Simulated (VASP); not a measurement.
# SnAu3 (P4/mmm) in VASP: single point with PBE

Aim: the single point of SnAu3 with PBE.

Everything below comes from runs of VASP 6.6.1. Logs are shortened: lines on timing, memory, paths and dates and some standing lists are left out, and cuts for length are marked.

## 1. The cell of the first run

The structure is tetragonal, space group P4/mmm (No. 123). Conventional cell: a = 4.276 Å, b = 4.276 Å, c = 3.908 Å, α = 90.00°, β = 90.00°, γ = 90.00°. Within 4.0 Å of Au (site symmetry mmm) lie 10 Au at 2.90 to 3.91 Å and 4 Sn at 2.90 Å. Au (site symmetry 4/mmm) has 10 Au at 2.90 to 3.91 Å and 4 Sn at 3.02 Å within 4.0 Å. Within 4.0 Å of Sn (site symmetry 4/mmm) lie 12 Au at 2.90 to 3.02 Å and 2 Sn at 3.91 Å.

## 2. Single point, PBE

Contents of INCAR:

```
SYSTEM = SnAu3
PREC = Accurate
ENCUT = 500
EDIFF = 1E-6
ISMEAR = -1
SIGMA = 0.1
LREAL = .FALSE.
LASPH = .TRUE.
NELM = 120
ALGO = Normal
ISIF = 2
LWAVE = .FALSE.
LCHARG = .FALSE.
GGA = PE
NBANDS = 32
GGA_COMPAT = .FALSE.
```

Contents of KPOINTS:

```
regular mesh
0
G
  8 8 9
  0 0 0
```

Contents of POSCAR:

```
SnAu3
1.0
    4.2755660000      0.0000000000      0.0000000000
    0.0000000000      4.2755660000      0.0000000000
    0.0000000000      0.0000000000      3.9078880000
Au Sn
3 1
Direct
    0.0000000000      0.5000000000      0.5000000000
    0.5000000000      0.0000000000      0.5000000000
    0.5000000000      0.5000000000      0.0000000000
    0.0000000000      0.0000000000      0.0000000000
```

Potentials or basis: VASP PAW PBE potentials, release 64 (Au, Sn_d).

The run is started by

```sh
$ cat potpaw_PBE.64/Au/POTCAR potpaw_PBE.64/Sn_d/POTCAR > POTCAR
$ mpirun -np 1 vasp_std > vasp.out
```

OUTCAR:

```text
SYSTEM = SnAu3
   PREC = Accurate
   ENCUT = 500
   EDIFF = 1E-6
   ISMEAR = -1
   LREAL = .FALSE.
   LASPH = .TRUE.
   NELM = 120
   ISIF = 2
   GGA = PE

 ion  position               nearest neighbor table
   1  0.000  0.500  0.500-   3 2.90   4 2.90   3 2.90   4 2.90   4 2.90   4 2.90   3 2.90   3 2.90
                             2 3.02   2 3.02   2 3.02   2 3.02
   2  0.500  0.000  0.500-   3 2.90   4 2.90   3 2.90   4 2.90   3 2.90   3 2.90   4 2.90   4 2.90
                             1 3.02   1 3.02   1 3.02   1 3.02
   3  0.500  0.500  0.000-   1 2.90   2 2.90   1 2.90   2 2.90   2 2.90   2 2.90   1 2.90   1 2.90
                             4 3.02   4 3.02   4 3.02   4 3.02
   4  0.000  0.000  0.000-   1 2.90   2 2.90   1 2.90   2 2.90   1 2.90   1 2.90   2 2.90   2 2.90
                             3 3.02   3 3.02   3 3.02   3 3.02

  LATTYP: Found a simple tetragonal cell.
 ALAT       =     4.2755660000
 C/A-ratio  =     0.9140048359

  Lattice vectors:

 A1 = (   4.2755660000,   0.0000000000,   0.0000000000)
 A2 = (   0.0000000000,   4.2755660000,   0.0000000000)
 A3 = (   0.0000000000,   0.0000000000,   3.9078880000)

Analysis of symmetry for initial positions (statically):
=====================================================================
 Subroutine PRICEL returns:
 Original cell was already a primitive cell.

 Routine SETGRP: Setting up the symmetry group for a
 simple tetragonal supercell.

 Subroutine GETGRP returns: Found 16 space group operations
 (whereof 16 operations were pure point group operations)
 out of a pool of 16 trial point group operations.

The static configuration has the point symmetry D_4h.

Analysis of symmetry for dynamics (positions and initial velocities):
=====================================================================
 Subroutine PRICEL returns:
 Original cell was already a primitive cell.

 Routine SETGRP: Setting up the symmetry group for a
 simple tetragonal supercell.

 Subroutine GETGRP returns: Found 16 space group operations
 (whereof 16 operations were pure point group operations)
 out of a pool of 16 trial point group operations.

The dynamic configuration has the point symmetry D_4h.

 Subroutine INISYM returns: Found 16 space group operations
 (whereof 16 operations are pure point group operations),
 and found     1 'primitive' translations

----------------------------------------------------------------------------------------

                                     Primitive cell

  volume of cell :      71.4380

  direct lattice vectors                    reciprocal lattice vectors
     4.275566000  0.000000000  0.000000000     0.233887163  0.000000000  0.000000000
     0.000000000  4.275566000  0.000000000     0.000000000  0.233887163  0.000000000
     0.000000000  0.000000000  3.907888000     0.000000000  0.000000000  0.255892697

  length of vectors
     4.275566000  4.275566000  3.907888000     0.233887163  0.233887163  0.255892697

  position of ions in fractional coordinates (direct lattice)
     0.000000000  0.500000000  0.500000000
     0.500000000  0.000000000  0.500000000
     0.500000000  0.500000000  0.000000000
     0.000000000  0.000000000  0.000000000

  ion indices of the primitive-cell ions
   primitive index   ion index
                 1           1
                 2           2
                 3           3
                 4           4

----------------------------------------------------------------------------------------

 KPOINTS: regular mesh

Automatic generation of k-mesh.
 Grid dimensions read from file:
 generate k-points for:    8    8    9

 Generating k-lattice:

  Cartesian coordinates                     Fractional coordinates (reciprocal lattice)
     0.029235895  0.000000000  0.000000000     0.125000000  0.000000000  0.000000000
     0.000000000  0.029235895  0.000000000     0.000000000  0.125000000  0.000000000
     0.000000000  0.000000000  0.028432522     0.000000000  0.000000000  0.111111111

  Length of vectors
     0.029235895  0.029235895  0.028432522

  Shift w.r.t. Gamma in fractional coordinates (k-lattice)
     0.000000000  0.000000000  0.000000000

 Subroutine IBZKPT returns following result:
 ===========================================

 Found     75 irreducible k-points:

 Following reciprocal coordinates:
            Coordinates               Weight
  0.000000  0.000000  0.000000      1.000000
  0.125000  0.000000  0.000000      4.000000
  0.250000  0.000000  0.000000      4.000000
  0.375000  0.000000  0.000000      4.000000
  0.500000  0.000000  0.000000      2.000000
  0.125000  0.125000  0.000000      4.000000
[... 16 lines left out ...]
  0.375000  0.125000  0.111111     16.000000
  0.500000  0.125000  0.111111      8.000000
 [... further k-points ...]
   k-points           NKPTS =     75   k-points in BZ     NKDIM =     75   number of bands    NBANDS=     32
   number of dos      NEDOS =    301   number of ions     NIONS =      4
   total plane-waves  NPLWV =  28672
   dimension x,y,z NGX =    32 NGY =   32 NGZ =   28
   dimension x,y,z NGXF=    64 NGYF=   64 NGZF=   56
   ions per type =               3   1
   NGX,Y,Z   is equivalent  to a cutoff of  12.44, 12.44, 11.91 a.u.
   NGXF,Y,Z  is equivalent  to a cutoff of  24.88, 24.88, 23.82 a.u.
 SYSTEM =  SnAu3
   PREC   = accura    normal or accurate (medium, high low for compatibility)
   ISTART =      0    job   : 0-new  1-cont  2-samecut
   ICHARG =      2    charge: 1-file 2-atom 10-const
   ISPIN  =      1    spin polarized calculation?
   LNONCOLLINEAR =      F non collinear calculations
   LSORBIT =      F    spin-orbit coupling
   LASPH  =      T    aspherical Exc in radial PAW
   ENCUT  =  500.0 eV  36.75 Ry    6.06 a.u.   7.80  7.80  7.12*2*pi/ulx,y,z
   NELM   =    120;   NELMIN=  2; NELMDL= -5     # of ELM steps
   EDIFF  = 0.1E-05   stopping-criterion for ELM
   LREAL  =      F    real-space projection
   EDIFFG = 0.1E-04   stopping-criterion for IOM
   NSW    =      0    number of steps for IOM
   IBRION =     -1    ionic relax: 0-MD 1-quasi-New 2-CG
   NFREE  =      0    steps in history (QN), initial steepest desc. (CG)
   ISIF   =      2    stress and relaxation
   ISYM   =      2    0-nonsym 1-usesym 2-fastsym
   POTIM  = 0.5000    time-step for ionic-motion
   TEBEG  =    0.0;   TEEND  =   0.0 temperature during run
   PSTRESS=    0.0 pullay stress
   NELECT =      47.0000    total number of electrons
   NUPDOWN=      -1.0000    fix difference up-down
   EMIN   =  10.00;   EMAX   =-10.00  energy-range for DOS
   EFERMI =   0.00;   METHOD = LEGACY
   ISMEAR =    -1;   SIGMA  =   0.10  broadening in eV -4-tet -1-fermi 0-gaus
   EFERMI_NEDOS =   21; number of points for ismear=-14 and -15
   IALGO  =     38    algorithm
   IMIX   =      4    mixing-type and parameters
     AMIX     =   0.40;   BMIX     =  1.00
     AMIX_MAG =   1.60;   BMIX_MAG =  1.00
  volume/ion in A,a.u.               =      17.86       120.52
  Fermi-wavevector in a.u.,A,eV,Ry     =   1.423850  2.690687 27.583768  2.027350
  Thomas-Fermi vector in A             =   2.544404
   LORBIT       =      0    0 simple, 1 ext, 2 COOP (PROOUT), +10 PAW based schemes
   GGA     = PE    functional components
   LHFCALC =     F    Hartree Fock is set to
   AEXX    =    0.0000 exact exchange contribution
   IVDW    =     0    specifies the selected vdW correction
   LEPSILON=     F    determine dielectric tensor
   LRPA    =     F    only Hartree local field effects (RPA)
 non-spin polarized calculation
  energy-cutoff  :      500.00
  volume of cell :       71.44
 maximum number of plane-waves:      1840
 NGX is ok and might be reduce to    32
   NGX = 15   NGY = 15   NGZ = 15

 number of electron      47.0000018 magnetization

 Free energy of the ion-electron system (eV)
  ---------------------------------------------------
  ext. energy  EPLUGINS =         0.00000000
  ---------------------------------------------------
  free energy    TOTEN  =       -13.32177088 eV

  energy without entropy =      -13.27776777  energy(sigma->0) =      -13.29976933

 E-fermi :  10.5407     XC(G=0): -12.4587

 val. band max:       10.5019894431   @ k =   0.3750   0.2500   0.2222
 cond. band min:      10.5626300725   @ k =   0.3750   0.0000   0.3333
 fundamental gap:      0.0606406294
 Fermi energy:        10.5406652139

 k-point     1 :       0.0000    0.0000    0.0000
  band No.  band energies     occupation
      1     -11.2924      2.00000
      2     -11.2895      2.00000
      3     -11.2834      2.00000
      4     -11.2834      2.00000
      5     -11.2672      2.00000
      6      -1.0525      2.00000
[... 24 lines left out ...]
     31      19.1448      0.00000
     32      19.1448      0.00000

 k-point     2 :       0.1250    0.0000    0.0000
  band No.  band energies     occupation
      1     -11.2910      2.00000
      2     -11.2865      2.00000
      3     -11.2833      2.00000
      4     -11.2819      2.00000
      5     -11.2667      2.00000
      6      -0.9049      2.00000
[... 24 lines left out ...]
     31      18.6379      0.00000
     32      19.2607      0.00000

 k-point     3 :       0.2500    0.0000    0.0000
  band No.  band energies     occupation
      1     -11.2881      2.00000
      2     -11.2828      2.00000
      3     -11.2789      2.00000
      4     -11.2781      2.00000
      5     -11.2654      2.00000
      6      -0.4751      2.00000
[... 24 lines left out ...]
     31      18.3768      0.00000
     32      19.8386      0.00000

 k-point     4 :       0.3750    0.0000    0.0000
  band No.  band energies     occupation
      1     -11.2855      2.00000
      2     -11.2824      2.00000
      3     -11.2744      2.00000
      4     -11.2711      2.00000
      5     -11.2640      2.00000
      6       0.1724      2.00000
[... 654 lines left out ...]
     31      18.4909      0.00000
     32      19.7594      0.00000

 k-point    23 :       0.3750    0.1250    0.1111
  band No.  band energies     occupation
      1     -11.2816      2.00000
      2     -11.2801      2.00000
      3     -11.2764      2.00000
      4     -11.2678      2.00000
      5     -11.2651      2.00000
      6       0.4038      2.00000
[... 24 lines left out ...]
     31      19.0450      0.00000
     32      20.4119      0.00000

 k-point    24 :       0.5000    0.1250    0.1111
  band No.  band energies     occupation
      1     -11.2814      2.00000
      2     -11.2785      2.00000
      3     -11.2759      2.00000
      4     -11.2650      2.00000
      5     -11.2648      2.00000
      6       0.8414      2.00000
[... 24 lines left out ...]
     31      19.3030      0.00000
     32      20.5150      0.00000

 [... further k-points ...]

------------------------ aborting loop because EDIFF is reached ----------------------------------------

  FORCE on cell =-STRESS in cart. coord.  units (eV):
  Direction    XX          YY          ZZ          XY          YZ          ZX
  --------------------------------------------------------------------------------------
  -------------------------------------------------------------------------------------
  Total        5.4478302      5.4478302      6.3607234      0.0000000      0.0000000      0.0000000
  in kB      122.1813189    122.1813189    142.6552480      0.0000000      0.0000000      0.0000000
  external PRESSURE =     129.0059619 kB  Pullay stress =       0.0000000 kB

 VOLUME and BASIS-vectors are now :
 -----------------------------------------------------------------------------
  energy-cutoff  :      500.00
  volume of cell :       71.44
      direct lattice vectors                 reciprocal lattice vectors
     4.275566000  0.000000000  0.000000000     0.233887163  0.000000000  0.000000000
     0.000000000  4.275566000  0.000000000     0.000000000  0.233887163  0.000000000
     0.000000000  0.000000000  3.907888000     0.000000000  0.000000000  0.255892697

 POSITION                                       TOTAL-FORCE (eV/Angst)
 -----------------------------------------------------------------------------------
      0.00000      2.13778      1.95394         0.000000      0.000000      0.000000
      2.13778      0.00000      1.95394         0.000000      0.000000      0.000000
      2.13778      2.13778      0.00000         0.000000      0.000000      0.000000
      0.00000      0.00000      0.00000         0.000000      0.000000      0.000000
 -----------------------------------------------------------------------------------
    total drift:                                0.000000     -0.000000     -0.000000

  FREE ENERGIE OF THE ION-ELECTRON SYSTEM (eV)
  ---------------------------------------------------
  free  energy   TOTEN  =       -13.3217708846 eV

  energy  without entropy=      -13.2777677663  energy(sigma->0) =      -13.29976933
```

Wall time 85 s (1 thread of Intel Xeon 8481C, shared host); peak memory 0.27 GiB.

Results:

| Property | Result |
| --- | --- |
| Free energy | -13.3218 eV |
| Pressure | 12.9 GPa |
| Band gap on the k mesh | zero (an odd number of electrons rules out a gap without spin polarisation) |

Stress tensor (GPa, compression positive):
```
12.22  0.00  0.00
 0.00 12.22  0.00
 0.00  0.00 14.27
```

Levels at points of the mesh, in eV from the Fermi level:
```tsv
k point	band 22	band 23	band 24	band 25	band 26	band 27
(0.00, 0.00, 0.00)	-2.00	-2.00	-0.67	0.91	2.81	4.50
(0.50, 0.00, 0.00)	-2.15	0.63	1.77	2.89	3.31	3.63
(0.50, 0.50, 0.00)	-3.41	-1.80	-1.80	4.78	5.22	6.64
```

Caveat: the cell stands under pressure; spin-orbit coupling is left out, which moves the levels of the heavy elements.

The gap in the log of VASP goes by the Fermi energy; the results here count the filled bands.